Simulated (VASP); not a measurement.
VASP runs on YB2 (a trial cell in the MoSi2 structure, space group I4/mmm) share one base input (PBE GGA, plane waves, VASP's PBE PAW potentials (set 64)) and change the settings named in each case.

POSCAR:
```
YB2
1
   -1.7197010000     1.7197010000     4.2090420000
    1.7197010000    -1.7197010000     4.2090420000
    1.7197010000     1.7197010000    -4.2090420000
Y B
1 2
Direct
  0.0000000000   0.0000000000   0.0000000000
  0.3353000000   0.3353000000   0.0000000000
  0.6647000000   0.6647000000   0.0000000000
```

KPOINTS:
```
Automatic
0
gamma
 11 11 11
0 0 0
```

INCAR:
```
! general
SYSTEM   =  YB2
PREC     =  Accurate
ENCUT    =  520
LREAL    =  .False.
LASPH    =  .True.

! electronic loop
EDIFF    =  1E-6
NELM     =  100
ALGO     =  Normal
LMAXMIX  =  4

! smearing
ISMEAR   =  1
SIGMA    =  0.1

! functional
GGA      =  PE

! ions
ISIF     =  2

! output
LWAVE    =  .False.
LCHARG   =  .False.
```

POTCAR, in this order: Y_sv B (PBE.64 set). Program: vasp_std.

| change | E (eV/atom) | P (GPa) | plane waves |
|---|---|---|---|
| base run | -5.2672 | -8.32 | 1358 |
| ENCUT = 275 | -5.2597 | -9.39 | 543 |
| ENCUT = 325 | -5.2659 | -8.61 | 676 |
| ENCUT = 375 | -5.2668 | -8.39 | 849 |
| ENCUT = 400 | -5.2670 | -8.35 | 921 |
| ENCUT = 475 | -5.2672 | -8.32 | 1203 |
| ENCUT = 575 | -5.2674 | -8.32 | 1621 |
| ENCUT = 675 | -5.2676 | -8.30 | 2002 |
  The rows at low cut-off carry a Pulay error in the pressure.

The structure was generated: YB2 was put into the MoSi2 type (I4/mmm), which need not be its known phase. The cell was not relaxed at this level. The electron count is odd and the run is not spin-polarised, which forces a metal.
